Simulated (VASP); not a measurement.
# Ruthenium: structure and properties in VASP, part 3 of 4

Aim: relax Ruthenium with PBEsol, compute its properties on that cell and hold them against experiment. Left out of this account: 1 further run (vcrelax: a spoilt try). The start is a cell from a database of measured crystal structures.

VASP 6.6.1; PBEsol; plane waves and PAW (Ru_pv).

So far. Step 3 (Second relaxation): It ends with forces that vanish by symmetry and a pressure of -0.01 GPa. The volume moved by only 0.08 %, so the volume is settled. Step 4 (Density, ELF and potential (PBEsol)): In this run the pressure is -0.26 GPa, with stress components up to 3.21 GPa and forces up to 0.000 eV/Å, so either the cell is not fully relaxed at these settings or the loop stopped before the stress settled. The relaxed cell has a = 2.696, c = 4.224 Å (conventional setting).

## 5. Bands along the symmetry lines (PBEsol)

Levels along the symmetry lines show where the bands peak and cross; KPOINTS_OPT computes them in the converged potential.

File INCAR:

```
SYSTEM = Ru
PREC = Accurate
ENCUT = 400
EDIFF = 1E-06
NELM = 100
ISMEAR = 1
SIGMA = 0.2
LREAL = .FALSE.
ALGO = Normal
GGA = PS
NBANDS = 26
LASPH = .TRUE.
LORBIT = 11
LWAVE = .FALSE.
LCHARG = .FALSE.
KPAR = 2
```

File POSCAR:

```
Ru
1.0
    2.6958523929      0.0000000000      0.0000000000
   -1.3479261964      2.3346766571      0.0000000000
    0.0000000000      0.0000000000      4.2238399790
Ru
2
Direct
    0.3333333333      0.6666666667      0.2500000000
    0.6666666667      0.3333333333      0.7500000000
```

File KPOINTS:

```
Automatic mesh
0
Gamma
9 9 5
0 0 0
```

File KPOINTS_OPT:

```
Line mode
16
Line-mode
Reciprocal
  0.00000000   0.00000000   0.00000000 GAMMA
  0.50000000   0.00000000   0.00000000 M

  0.50000000   0.00000000   0.00000000 M
  0.33333333   0.33333333   0.00000000 K

  0.33333333   0.33333333   0.00000000 K
  0.00000000   0.00000000   0.00000000 GAMMA

  0.00000000   0.00000000   0.00000000 GAMMA
  0.00000000   0.00000000   0.50000000 A

  0.00000000   0.00000000   0.50000000 A
  0.50000000   0.00000000   0.50000000 L

  0.50000000   0.00000000   0.50000000 L
  0.33333333   0.33333333   0.50000000 H

  0.33333333   0.33333333   0.50000000 H
  0.00000000   0.00000000   0.50000000 A

  0.50000000   0.00000000   0.50000000 L
  0.50000000   0.00000000   0.00000000 M

  0.33333333   0.33333333   0.00000000 K
  0.33333333   0.33333333   0.50000000 H
```

The projector-augmented-wave data sets are Ru_pv (PBE family, release 64).

Run with:

```console
> mpirun -np 2 vasp_std
```

Log:

```text
[... set-up lines as in an earlier step ...]
 entering main loop
       N       E                     dE             d eps       ncg     rms          rms(c)
DAV:   1     0.251665441564E+03    0.25167E+03   -0.14259E+04  1888   0.995E+02
DAV:   2    -0.159641837864E+02   -0.26763E+03   -0.25746E+03  2012   0.343E+02
DAV:   3    -0.219243441054E+02   -0.59602E+01   -0.59166E+01  2406   0.567E+01
DAV:   4    -0.219531706482E+02   -0.28827E-01   -0.28780E-01  2062   0.413E+00
DAV:   5    -0.219533287524E+02   -0.15810E-03   -0.15809E-03  1974   0.295E-01    0.202E+01
DAV:   6    -0.204930018292E+02    0.14603E+01   -0.21851E+00  1950   0.141E+01    0.515E+00
DAV:   7    -0.203767092594E+02    0.11629E+00   -0.18715E-01  2080   0.385E+00    0.102E+00
DAV:   8    -0.203666264653E+02    0.10083E-01   -0.67468E-03  1940   0.745E-01    0.405E-01
DAV:   9    -0.203653135541E+02    0.13129E-02   -0.96589E-04  2014   0.297E-01    0.335E-02
DAV:  10    -0.203653334245E+02   -0.19870E-04   -0.34299E-05  2020   0.495E-02    0.134E-02
DAV:  11    -0.203653318213E+02    0.16032E-05   -0.36579E-06  1974   0.187E-02    0.220E-03
DAV:  12    -0.203653315152E+02    0.30606E-06   -0.14366E-07   998   0.330E-03
   1 F= -.20365332E+02 E0= -.20364343E+02  d E =-.296441E-02
 Start KPOINTS_OPT (optional k-point list driver)
k-point batch [1-36\144]
       N       E                     dE             ncg
DAV:   1     0.258972033670E+04   -0.30674E+05     1888
DAV:   2    -0.701029476304E+04   -0.96000E+04     2104
DAV:   3    -0.722518263387E+04   -0.21489E+03     2346
DAV:   4    -0.722629584099E+04   -0.11132E+01     2046
DAV:   5    -0.722630304428E+04   -0.72033E-02     2040
DAV:   6    -0.722630310383E+04   -0.59550E-04     1922
DAV:   7    -0.722630310447E+04   -0.64144E-06     1494
[...]
k-point batch [109-144\144]
       N       E                     dE             ncg
DAV:   1     0.260608656026E+04   -0.38036E+05     1912
DAV:   2    -0.698640398049E+04   -0.95925E+04     2094
DAV:   3    -0.720275818026E+04   -0.21635E+03     2382
DAV:   4    -0.720378847818E+04   -0.10303E+01     2018
DAV:   5    -0.720379421482E+04   -0.57366E-02     1966
DAV:   6    -0.720379426917E+04   -0.54356E-04     1822
DAV:   7    -0.720379426981E+04   -0.63152E-06     1478
```

The job ended after 9.8 s (2 MPI ranks of Intel Xeon 6975P-C (Granite Rapids), shared host; peak memory 0.26 GiB).

OUTCAR, selected parts (step 5):

```text
   k-points           NKPTS =     36   k-points in BZ     NKDIM =     36   number of bands    NBANDS=     26

   NELECT =      28.0000    total number of electrons

 E-fermi :  13.1902

 k-point     1 :       0.0000    0.0000    0.0000
  band No.  band energies     occupation
    ...
     11      10.6808      2.00000
     12      11.1098      2.00000
     13      11.1098      2.00000
     14      11.5783      2.00000
     15      11.5783      2.00000
     16      14.3203     -0.00000
     17      14.3203     -0.00000
     18      14.4746     -0.00000
     19      23.3119      0.00000
     20      23.3394      0.00000
    ...

  Total       -0.3229390     -0.3229390      0.5420832     -0.0000000      0.0000000      0.0000000
  in kB      -19.4625987    -19.4625987     32.6697794     -0.0000000      0.0000000      0.0000000
  external PRESSURE =      -2.0851393 kB  Pullay stress =       0.0000000 kB

 POSITION                                       TOTAL-FORCE (eV/Angst)
 -----------------------------------------------------------------------------------
     -0.00000      1.55645      1.05596        -0.000000     -0.000000      0.000000
      1.34793      0.77823      3.16788         0.000000      0.000000      0.000000
 -----------------------------------------------------------------------------------
    total drift:                               -0.000000      0.000000     -0.000000

  FREE ENERGIE OF THE ION-ELECTRON SYSTEM (eV)
  ---------------------------------------------------
  free  energy   TOTEN  =       -20.3653315152 eV

  energy  without entropy=      -20.3623671024  energy(sigma->0) =      -20.36434338

[... 9 parts as in an earlier step ...]

[... 7 further parts left out ...]
```

Spin-orbit coupling is off here; it would split degenerate levels.

Numbers from this step:

```yaml
bands: 26
pressure: -0.2085 GPa
```

Electronic bands along the path, in eV, zero at the Fermi level; # counts the bands kept:

```csv
point,#5,#6,#7,#8,#9,#10,#11,#12
Γ,-2.51,-2.08,-2.08,-1.61,-1.61,1.13,1.13,1.28
0.47 of the way,-2.55,-2.50,-1.58,-1.25,-0.91,-0.66,1.64,7.09
M,-2.18,-2.00,-1.62,1.32,1.77,1.95,4.05,6.11
0.47 of the way,-2.85,-2.40,-1.53,1.17,1.44,1.71,4.82,6.61
K,-3.02,-3.02,-1.18,0.98,0.98,1.49,6.96,7.14
0.53 of the way,-2.95,-2.52,-1.53,-1.12,-0.54,0.28,1.59,8.13
Γ,-2.51,-2.08,-2.08,-1.61,-1.61,1.13,1.13,1.28
0.47 of the way,-2.80,-2.42,-2.42,-0.86,-0.86,-0.42,1.13,1.13
A,-3.01,-3.01,-2.85,-2.85,0.48,0.48,0.48,0.48
0.53 of the way,-2.34,-2.34,-1.70,-1.70,0.50,0.50,1.82,1.82
L,-1.23,-1.23,0.34,0.34,1.60,1.60,3.34,3.34
0.53 of the way,-2.46,-2.46,-0.68,-0.68,1.36,1.36,5.87,5.87
H,-2.91,-2.91,-1.33,-1.33,1.15,1.15,8.45,8.45
0.47 of the way,-3.33,-3.33,-1.60,-1.60,1.20,1.20,2.32,2.32
A,-3.01,-3.01,-2.85,-2.85,0.48,0.48,0.48,0.48
jump to L,-1.23,-1.23,0.34,0.34,1.60,1.60,3.34,3.34
0.47 of the way,-2.67,-1.49,0.59,0.86,1.50,1.71,2.75,5.26
M,-2.18,-2.00,-1.62,1.32,1.77,1.95,4.05,6.11
jump to K,-3.02,-3.02,-1.18,0.98,0.98,1.49,6.96,7.14
0.53 of the way,-2.97,-2.97,-1.38,-0.01,1.10,1.10,7.71,7.71
H,-2.91,-2.91,-1.33,-1.33,1.15,1.15,8.45,8.45
```

There is no gap at this level.

## 6. Total and projected DOS (PBEsol)

Here the states are counted by energy and projected on the atoms. The mesh is finer than in the run before.

Edit INCAR of step 5 so:

```diff
@@ -5,3 +5,3 @@
 NELM = 100
-ISMEAR = 1
+ISMEAR = -5
 SIGMA = 0.2
@@ -16 +16,2 @@
 KPAR = 2
+NEDOS = 2001
```

POSCAR is that of step 5.

File KPOINTS:

```
Automatic mesh
0
Gamma
14 14 8
0 0 0
```

Run with:

```console
> mpirun -np 2 vasp_std
```

Log:

```text
[... set-up lines as in an earlier step ...]
 entering main loop
       N       E                     dE             d eps       ncg     rms          rms(c)
DAV:   1     0.250254111724E+03    0.25025E+03   -0.14461E+04  6336   0.996E+02
DAV:   2    -0.160387748050E+02   -0.26629E+03   -0.25589E+03  6644   0.341E+02
DAV:   3    -0.218952333694E+02   -0.58565E+01   -0.58148E+01  8204   0.561E+01
DAV:   4    -0.219235358332E+02   -0.28302E-01   -0.28254E-01  6742   0.406E+00
DAV:   5    -0.219236806279E+02   -0.14479E-03   -0.14480E-03  6604   0.285E-01    0.203E+01
DAV:   6    -0.204568518119E+02    0.14668E+01   -0.22401E+00  6446   0.142E+01    0.510E+00
DAV:   7    -0.203511717924E+02    0.10568E+00   -0.17790E-01  6984   0.368E+00    0.108E+00
DAV:   8    -0.203408284312E+02    0.10343E-01   -0.67262E-03  6458   0.744E-01    0.328E-01
DAV:   9    -0.203401563307E+02    0.67210E-03   -0.70955E-04  6722   0.252E-01    0.314E-02
DAV:  10    -0.203401603221E+02   -0.39914E-05   -0.19639E-05  6768   0.368E-02    0.104E-02
DAV:  11    -0.203401675090E+02   -0.71869E-05   -0.15267E-06  4688   0.119E-02    0.124E-03
DAV:  12    -0.203401671642E+02    0.34478E-06   -0.36442E-08  3278   0.156E-03
   1 F= -.20340167E+02 E0= -.20340167E+02  d E =0.000000E+00
 -----------------------------------------------------------------------------
|                                                                             |
|           W    W    AA    RRRRR   N    N  II  N    N   GGGG   !!!           |
|           W    W   A  A   R    R  NN   N  II  NN   N  G    G  !!!           |
|           W    W  A    A  R    R  N N  N  II  N N  N  G       !!!           |
|           W WW W  AAAAAA  RRRRR   N  N N  II  N  N N  G  GGG   !            |
|           WW  WW  A    A  R   R   N   NN  II  N   NN  G    G                |
|           W    W  A    A  R    R  N    N  II  N    N   GGGG   !!!           |
|                                                                             |
|     Tetrahedron method does not include variations of the Fermi             |
|     occupations, so forces and stress will be inaccurate. We suggest        |
|     using a different smearing scheme ISMEAR = 1 or 2 for metals in         |
|     relaxations.                                                            |
|                                                                             |
 -----------------------------------------------------------------------------
```

Elapsed: 12 s, on 2 MPI ranks; peak memory 0.31 GiB.

From OUTCAR (step 6):

```text
   k-points           NKPTS =    120   k-points in BZ     NKDIM =    120   number of bands    NBANDS=     26

   NELECT =      28.0000    total number of electrons

 E-fermi :  13.0979

 k-point     1 :       0.0000    0.0000    0.0000
  band No.  band energies     occupation
    ...
     11      10.6758      2.00000
     12      11.1169      2.00000
     13      11.1169      2.00000
     14      11.5744      2.00000
     15      11.5744      2.00000
     16      14.3172     -0.78689
     17      14.3172      0.00000
     18      14.4706      0.00000
     19      23.3106      0.00000
     20      23.3402      0.00000
    ...

  Total       -0.1926656     -0.1926656      0.3753937     -0.0000000      0.0000000     -0.0000000
  in kB      -11.6113985    -11.6113985     22.6238900     -0.0000000      0.0000000     -0.0000000
  external PRESSURE =      -0.1996356 kB  Pullay stress =       0.0000000 kB

 POSITION                                       TOTAL-FORCE (eV/Angst)
 -----------------------------------------------------------------------------------
     -0.00000      1.55645      1.05596        -0.000000      0.000000      0.000000
      1.34793      0.77823      3.16788         0.000000     -0.000000      0.000000
 -----------------------------------------------------------------------------------
    total drift:                               -0.000000      0.000000     -0.000000

  FREE ENERGIE OF THE ION-ELECTRON SYSTEM (eV)
  ---------------------------------------------------
  free  energy   TOTEN  =       -20.3401671642 eV

  energy  without entropy=      -20.3401671642  energy(sigma->0) =      -20.34016716

[... 7 parts as in an earlier step ...]

[... 9 further parts left out ...]
```

With tetrahedra the forces and stress of a metal are not exact derivatives of the energy.

Numbers from this step:

```
irreducible k-points   : 120
free energy (TOTEN)    : -20.34 eV
Fermi energy           : 13.10 eV
pressure               : -0.01996 GPa
DOS at the Fermi level : 1.578 states/eV/cell
```

The density of states has structure finer than the step of the table below, so its rows give means over 0.5 eV, whole bins alone (the curve runs from -12.0 to 7.93 eV). Peaks (eV: height): total -4.56: 3.51, -2.94: 4.46, -2.35: 4.49, 1.69: 4.35; Ru d -2.94: 3.57, -2.35: 3.76, -1.55: 2.73, 1.69: 4.12; Ru p -4.56: 0.185, -3.82: 0.184, -2.94: 0.220, -1.55: 0.227; Ru s -6.03: 0.426, -4.63: 0.168, -2.94: 0.0799, 7.27: 0.0772.

States under -12.0 eV and over 7.9 eV are left out. Density of states against energy, zero at the Fermi level; means over each step; values in states/eV/cell:

```csv
energy (eV),total,Ru d,Ru p,Ru s
-8.5,0,0,0,0
-8.0,0.0367,8.0e-6,5.5e-4,0.0220
-7.5,0.104,0.00135,0.00331,0.0595
-7.0,0.165,0.00649,0.00819,0.0881
-6.5,0.570,0.252,0.0180,0.150
-6.0,2.51,1.53,0.0684,0.360
-5.5,3.11,2.08,0.102,0.307
-5.0,1.93,1.33,0.0868,0.158
-4.5,2.63,1.92,0.137,0.118
-4.0,2.81,2.11,0.158,0.0732
-3.5,1.69,1.29,0.0930,0.0444
-3.0,3.18,2.57,0.149,0.0512
-2.5,3.08,2.53,0.136,0.0543
-2.0,2.74,2.20,0.159,0.0474
-1.5,3.07,2.45,0.197,0.0447
-1.0,1.86,1.50,0.118,0.0231
-0.5,1.72,1.43,0.0942,0.0181
0.0,1.61,1.39,0.0641,0.0132
0.5,1.73,1.56,0.0417,0.0128
1.0,2.53,2.35,0.0367,0.0158
1.5,3.70,3.50,0.0411,0.0248
2.0,1.44,1.28,0.0495,0.0308
2.5,0.557,0.387,0.0661,0.0338
3.0,0.516,0.318,0.0833,0.0352
3.5,0.517,0.299,0.0957,0.0366
4.0,0.509,0.272,0.108,0.0376
4.5,0.458,0.227,0.109,0.0348
5.0,0.446,0.207,0.115,0.0340
5.5,0.422,0.184,0.119,0.0316
6.0,0.416,0.171,0.126,0.0305
6.5,0.442,0.173,0.139,0.0341
7.0,0.456,0.167,0.144,0.0430
7.5,0.461,0.156,0.150,0.0478
```

The finer mesh and the other smearing move the Fermi level by -0.09 eV from the 9×9×5 run, one measure of the sampling error in the zero of the bands above. Of the states within 0.3 eV of the Fermi level, the largest shares in the PAW spheres are Ru d 87 %. The rest lies in smaller channels or between the spheres.

(Part 3 of 4 ends here.)

[Lines on the potential files, build, host, timing and source positions are cut from VASP's logs without a mark.]

[Logs are printed without paths, hosts, clocks, repeated set-up lines and the standing remarks that a program may print on its own settings, such as how far it seeks lower states.]

[Hosts, paths, dates, database ids (printed as entryN), source tags and the programs' standing remarks are cut or masked in the printed files.]

[A measured line is paired with the nearest computed mode of its activity, which favours agreement.]

[In band tables of VASP the shares of atoms and orbitals are scaled to a sum of 1 inside the atoms' spheres.]
